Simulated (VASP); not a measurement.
# LaP in VASP: further runs, part 2 of 2

VASP 6.6.1.

### 3 Single point, PBEsol (atom 2 (La) moved 0.05 Å along z)

The input, INCAR:

```
SYSTEM = LaP
PREC     = Accurate       ! precision mode
ENCUT    = 520            ! plane-wave cutoff, eV
EDIFF    = 1E-7           ! SCF threshold, eV
ISMEAR   = 0              ! smearing method
SIGMA    = 0.05           ! smearing width, eV
LREAL    = .False.        ! projectors in reciprocal space
LASPH    = .True.         ! aspherical terms in the spheres
NELM     = 60             ! most SCF steps
ALGO     = Normal         ! electronic algorithm
ISIF     = 2              ! what is computed and relaxed
LWAVE    = .False.        ! write WAVECAR
LCHARG   = .False.        ! write CHGCAR
GGA      = PS             ! functional
NBANDS   = 24             ! bands
```

The input, KPOINTS:

```
regular mesh
0
Gamma
  6 6 8
  0 0 0
```

The input, POSCAR:

```
LaP
1.0
    5.1514041485      0.0000000000      0.0000000000
    0.0000000000      5.1514041485      0.0000000000
    0.0000000000      0.0000000000      3.6000558476
La P
2 2
Direct
    0.5000000000      0.0000000000      0.3660917388
    0.0000000000      0.5000000000      0.6477969346
    0.0000000000      0.0000000000      0.0000000000
    0.5000000000      0.5000000000      0.0000000000
```

Potentials or basis: VASP PAW PBE potentials, release 64 (La, P).

Command:

```
cat potpaw_PBE.64/La/POTCAR potpaw_PBE.64/P/POTCAR > POTCAR
mpirun -np 1 vasp_std > vasp.out
```

OUTCAR:

```text
SYSTEM = LaP
   PREC = Accurate
   ENCUT = 520
   EDIFF = 1E-7
   ISMEAR = 0
   LREAL = .False.
   LASPH = .True.
   NELM = 60
   ISIF = 2
   GGA = PS

 ion  position               nearest neighbor table
   1  0.500  0.000  0.366-   3 2.89   4 2.89   4 2.89   3 2.89
   2  0.000  0.500  0.648-   3 2.87   4 2.87   3 2.87   4 2.87
   3  0.000  0.000  0.000-   2 2.87   2 2.87   1 2.89   1 2.89
   4  0.500  0.500  0.000-   2 2.87   2 2.87   1 2.89   1 2.89

  LATTYP: Found a simple tetragonal cell.
 ALAT       =     5.1514041485
 C/A-ratio  =     0.6988494290

  Lattice vectors:

 A1 = (   5.1514041485,   0.0000000000,   0.0000000000)
 A2 = (   0.0000000000,   5.1514041485,   0.0000000000)
 A3 = (   0.0000000000,   0.0000000000,   3.6000558476)

Analysis of symmetry for initial positions (statically):
=====================================================================
 Subroutine PRICEL returns:
 Original cell was already a primitive cell.

 Routine SETGRP: Setting up the symmetry group for a
 simple tetragonal supercell.

 Subroutine GETGRP returns: Found  8 space group operations
 (whereof  4 operations were pure point group operations)
 out of a pool of 16 trial point group operations.

The static configuration has the point symmetry C_2v.
 The point group associated with its full space group is C_4v.

Analysis of symmetry for dynamics (positions and initial velocities):
=====================================================================
 Subroutine PRICEL returns:
 Original cell was already a primitive cell.

 Routine SETGRP: Setting up the symmetry group for a
 simple tetragonal supercell.

 Subroutine GETGRP returns: Found  8 space group operations
 (whereof  4 operations were pure point group operations)
 out of a pool of 16 trial point group operations.

The dynamic configuration has the point symmetry C_2v.
 The point group associated with its full space group is C_4v.

 Subroutine INISYM returns: Found  8 space group operations
 (whereof  4 operations are pure point group operations),
 and found     1 'primitive' translations

----------------------------------------------------------------------------------------

                                     Primitive cell

  volume of cell :      95.5346

  direct lattice vectors                    reciprocal lattice vectors
     5.151404149  0.000000000  0.000000000     0.194121830  0.000000000  0.000000000
     0.000000000  5.151404149  0.000000000     0.000000000  0.194121830  0.000000000
     0.000000000  0.000000000  3.600055848     0.000000000  0.000000000  0.277773469

  length of vectors
     5.151404149  5.151404149  3.600055848     0.194121830  0.194121830  0.277773469

  position of ions in fractional coordinates (direct lattice)
     0.500000000  0.000000000  0.366091739
     0.000000000  0.500000000  0.647796935
     0.000000000  0.000000000  0.000000000
     0.500000000  0.500000000  0.000000000

  ion indices of the primitive-cell ions
   primitive index   ion index
                 1           1
[... 21 lines left out ...]

  Shift w.r.t. Gamma in fractional coordinates (k-lattice)
     0.000000000  0.000000000  0.000000000

 Subroutine IBZKPT returns following result:
 ===========================================

 Found     50 irreducible k-points:

 Following reciprocal coordinates:
            Coordinates               Weight
  0.000000  0.000000  0.000000      1.000000
  0.166667  0.000000  0.000000      4.000000
  0.333333  0.000000  0.000000      4.000000
  0.500000  0.000000  0.000000      2.000000
  0.166667  0.166667  0.000000      4.000000
  0.333333  0.166667  0.000000      8.000000
[... 16 lines left out ...]
  0.333333  0.000000  0.250000      8.000000
  0.500000  0.000000  0.250000      4.000000
 [... further k-points ...]
   k-points           NKPTS =     50   k-points in BZ     NKDIM =     50   number of bands    NBANDS=     24
   number of dos      NEDOS =    301   number of ions     NIONS =      4
   total plane-waves  NPLWV =  44800
   dimension x,y,z NGX =    40 NGY =   40 NGZ =   28
   dimension x,y,z NGXF=    80 NGYF=   80 NGZF=   56
   ions per type =               2   2
   NGX,Y,Z   is equivalent  to a cutoff of  12.91, 12.91, 12.93 a.u.
   NGXF,Y,Z  is equivalent  to a cutoff of  25.82, 25.82, 25.86 a.u.
 SYSTEM =  LaP
   PREC   = accura    normal or accurate (medium, high low for compatibility)
   ISTART =      0    job   : 0-new  1-cont  2-samecut
   ICHARG =      2    charge: 1-file 2-atom 10-const
   ISPIN  =      1    spin polarized calculation?
   LNONCOLLINEAR =      F non collinear calculations
   LSORBIT =      F    spin-orbit coupling
   LASPH  =      T    aspherical Exc in radial PAW
   ENCUT  =  520.0 eV  38.22 Ry    6.18 a.u.   9.58  9.58  6.69*2*pi/ulx,y,z
   NELM   =     60;   NELMIN=  2; NELMDL= -5     # of ELM steps
   EDIFF  = 0.1E-06   stopping-criterion for ELM
   LREAL  =      F    real-space projection
   EDIFFG = 0.1E-05   stopping-criterion for IOM
   NSW    =      0    number of steps for IOM
   IBRION =     -1    ionic relax: 0-MD 1-quasi-New 2-CG
   NFREE  =      0    steps in history (QN), initial steepest desc. (CG)
   ISIF   =      2    stress and relaxation
   ISYM   =      2    0-nonsym 1-usesym 2-fastsym
   POTIM  = 0.5000    time-step for ionic-motion
   TEBEG  =    0.0;   TEEND  =   0.0 temperature during run
   PSTRESS=    0.0 pullay stress
   NELECT =      32.0000    total number of electrons
   NUPDOWN=      -1.0000    fix difference up-down
   EMIN   =  10.00;   EMAX   =-10.00  energy-range for DOS
   EFERMI =   0.00;   METHOD = LEGACY
   ISMEAR =     0;   SIGMA  =   0.05  broadening in eV -4-tet -1-fermi 0-gaus
   EFERMI_NEDOS =   21; number of points for ismear=-14 and -15
   IALGO  =     38    algorithm
   IMIX   =      4    mixing-type and parameters
     AMIX     =   0.40;   BMIX     =  1.00
     AMIX_MAG =   1.60;   BMIX_MAG =  1.00
  volume/ion in A,a.u.               =      23.88       161.17
  Fermi-wavevector in a.u.,A,eV,Ry     =   1.136941  2.148507 17.587370  1.292635
  Thomas-Fermi vector in A             =   2.273646
   LORBIT       =      0    0 simple, 1 ext, 2 COOP (PROOUT), +10 PAW based schemes
   GGA     = PS    functional components
   LHFCALC =     F    Hartree Fock is set to
   AEXX    =    0.0000 exact exchange contribution
   IVDW    =     0    specifies the selected vdW correction
   LEPSILON=     F    determine dielectric tensor
   LRPA    =     F    only Hartree local field effects (RPA)
 non-spin polarized calculation
 Gauss-broadening in eV      SIGMA  =   0.05
  energy-cutoff  :      520.00
  volume of cell :       95.53
 maximum number of plane-waves:      2606
 NGX is ok and might be reduce to    40
   NGX = 19   NGY = 19   NGZ = 13

 number of electron      32.0000004 magnetization

 Free energy of the ion-electron system (eV)
  ---------------------------------------------------
  ext. energy  EPLUGINS =         0.00000000
  ---------------------------------------------------
  free energy    TOTEN  =       -27.41545461 eV

  energy without entropy =      -27.41482903  energy(sigma->0) =      -27.41514182

 E-fermi :   8.5718     XC(G=0): -10.5027

 val. band max:        8.5392573100   @ k =   0.1667   0.1667   0.1250
 cond. band min:       8.5770559648   @ k =   0.0000   0.0000   0.0000
 fundamental gap:      0.0377986548
 Fermi energy:         8.5718229836

 k-point     1 :       0.0000    0.0000    0.0000
  band No.  band energies     occupation
      1     -23.8343      2.00000
      2     -23.6796      2.00000
      3      -8.0011      2.00000
      4      -8.0011      2.00000
      5      -7.2877      2.00000
      6      -7.2877      2.00000
[... 637 lines left out ...]
     23      11.0759      0.00000
     24      11.0819      0.00000

 [... further k-points ...]

------------------------ aborting loop because EDIFF is reached ----------------------------------------

  FORCE on cell =-STRESS in cart. coord.  units (eV):
  Direction    XX          YY          ZZ          XY          YZ          ZX
  --------------------------------------------------------------------------------------
  -------------------------------------------------------------------------------------
  Total        0.2186295      0.2186295      0.1772678      0.0000000      0.0000000      0.0000000
  in kB        3.6665598      3.6665598      2.9728969      0.0000000      0.0000000      0.0000000
  external PRESSURE =       3.4353389 kB  Pullay stress =       0.0000000 kB

 VOLUME and BASIS-vectors are now :
 -----------------------------------------------------------------------------
  energy-cutoff  :      520.00
  volume of cell :       95.53
      direct lattice vectors                 reciprocal lattice vectors
     5.151404149  0.000000000  0.000000000     0.194121830  0.000000000  0.000000000
     0.000000000  5.151404149  0.000000000     0.000000000  0.194121830  0.000000000
     0.000000000  0.000000000  3.600055848     0.000000000  0.000000000  0.277773469

 POSITION                                       TOTAL-FORCE (eV/Angst)
 -----------------------------------------------------------------------------------
      2.57570      0.00000      1.31795         0.000000      0.000000      0.015820
      0.00000      2.57570      2.33211         0.000000      0.000000     -0.174990
      0.00000      0.00000      0.00000         0.000000      0.000000      0.079585
      2.57570      2.57570      0.00000         0.000000      0.000000      0.079585
 -----------------------------------------------------------------------------------
    total drift:                                0.000000      0.000000      0.000057

  FREE ENERGIE OF THE ION-ELECTRON SYSTEM (eV)
  ---------------------------------------------------
  free  energy   TOTEN  =       -27.4154546106 eV

  energy  without entropy=      -27.4148290342  energy(sigma->0) =      -27.41514182
```

It took 3 min on 1 thread of Oxide Virtual Turin-like, shared host; peak memory 0.25 GiB.

What came out:

| Property | Result |
| --- | --- |
| Free energy | -27.4155 eV |
| Pressure | 0.3 GPa |
| Largest force | 0.175 eV/Å |
| Band gap on the k mesh | zero (bands 16 and 17 overlap by 0.46 eV) |

Forces in eV/Å, atoms in the order of the input:
```
La   0.000  0.000  0.016
La   0.000  0.000 -0.175
P    0.000  0.000  0.080
P    0.000  0.000  0.080
```

Caveat: the cell differs from its parent crystal (atom 2 (La) moved 0.05 Å along z); semilocal functionals underestimate gaps, and a narrow one can read as zero; the PAW data sets were made with another functional, which shifts forces and pressure a little; spin-orbit coupling is left out, which moves the levels of the heavy elements.

### 4 Single point, PBEsol

This run uses another cell than the first one, of 23.64 Å³/atom.

The input, INCAR:

```
ALGO = Fast ; EDIFF = 1E-6
ENCUT = 520 ; GGA = PS
ISIF = 2 ; ISMEAR = 0
LASPH = T ; LCHARG = F
LREAL = F ; LWAVE = F
NBANDS = 24 ; NELM = 60
PREC = Accurate ; SIGMA = 0.05
```

The input, KPOINTS:

```
k-points
0
Gamma
  6 6 8
```

The input, POSCAR:

```
LaP
1.0
    5.1514041485      0.0000000000      0.0000000000
    0.0000000000      5.0998901070      0.0000000000
    0.0000000000      0.0000000000      3.6000558476
La P
2 2
Direct
    0.5000000000      0.0000000000      0.3660917388
    0.0000000000      0.5000000000      0.6339082612
    0.0000000000      0.0000000000      0.0000000000
    0.5000000000      0.5000000000      0.0000000000
```

Command:

```
cat potpaw_PBE.64/La/POTCAR potpaw_PBE.64/P/POTCAR > POTCAR
mpirun -np 1 vasp_std > vasp.out
```

Wall time 17 min (1 thread of Oxide Virtual Turin-like, shared host); peak memory 0.31 GiB.

It converged, with:

```
Free energy            : -27.4153 eV
Pressure               : 0.9 GPa
Largest force          : 0.057 eV/Å
Band gap on the k mesh : zero (bands 16 and 17 overlap by 0.37 eV)
```

Forces on the atoms (eV/Å):
```
La   0.000  0.000  0.034
La   0.000  0.000 -0.034
P    0.000  0.000  0.057
P    0.000  0.000 -0.057
```

Stress tensor (GPa, compression positive):
```
0.85 0.00 0.00
0.00 1.47 0.00
0.00 0.00 0.46
```

Levels at points of the mesh, in eV from the Fermi level:
```
           k point  band 14  band 15  band 16  band 17  band 18  band 19
(0.00, 0.00, 0.00)    -0.75    -0.15    -0.10    -0.08     0.01     1.91
(0.50, 0.00, 0.00)    -1.58    -0.81    -0.81     1.20     1.20     1.77
(0.00, 0.50, 0.00)    -1.65    -0.79    -0.79     1.18     1.18     1.83
(0.50, 0.50, 0.00)    -1.47    -0.46    -0.46     0.36     0.36     1.70
(0.00, 0.00, 0.50)    -3.75    -1.45    -1.36     0.78     1.49     2.35
(0.50, 0.00, 0.50)    -3.11    -1.36    -1.36     1.66     1.66     2.14
(0.00, 0.50, 0.50)    -3.06    -1.31    -1.31     1.71     1.71     2.13
(0.50, 0.50, 0.50)    -2.12    -0.57    -0.57     0.38     0.38     1.66
```

Caveat: semilocal functionals underestimate gaps, and a narrow one can read as zero; the PAW data sets were made with another functional, which shifts forces and pressure a little; spin-orbit coupling is left out, which moves the levels of the heavy elements.

### 5 The runs side by side

| cell | gap on the mesh (eV) | pressure (GPa) | largest force (eV/Å) |
| --- | --- | --- | --- |
| a = 5.103, b = 5.103, c = 3.522 Å, 4 atoms, atomic positions A | none | 2.6 | - |
| a = 5.151, b = 5.151, c = 3.600 Å, 4 atoms, atomic positions B | none | 0.3 | 0.17 |
| a = 5.151, b = 5.100, c = 3.600 Å, 4 atoms, atomic positions C | none | 0.9 | 0.06 |

Alike in all rows: task single point; level PBEsol; potentials or basis VASP PAW PBE potentials, release 64 (La, P); no spin polarisation; k mesh 6 × 6 × 8; cutoff (eV) 520; smearing gaussian 0.05 eV.

Caveats: semilocal functionals underestimate gaps, and a narrow one can read as zero; the PAW data sets were made with another functional, which shifts forces and pressure a little; spin-orbit coupling is left out, which moves the levels of the heavy elements.

Total energies depend on the potentials used, so only differences within one code and one set of settings carry meaning.

The gap in the log of VASP goes by the Fermi energy; the results here count the filled bands.